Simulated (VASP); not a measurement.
Computed with PBEsol GGA, VASP's PBE PAW potentials (set 64) (plane waves; VASP). Each cell was relaxed at this level, without spin-orbit coupling.

**Question.** Which of these comes out without a gap?
(A) ZrO2, P2_1/c (14)
(B) HgBr2, Cmc2_1 (36)
(C) CsI, Pm-3m (221)
(D) Ag, Fm-3m (225)

**Answer.** D, Ag, Fm-3m (225). The others have gaps of 3.58 eV (ZrO2, P2_1/c (14)), 3.81 eV (CsI, Pm-3m (221)), 2.10 eV (HgBr2, Cmc2_1 (36)).
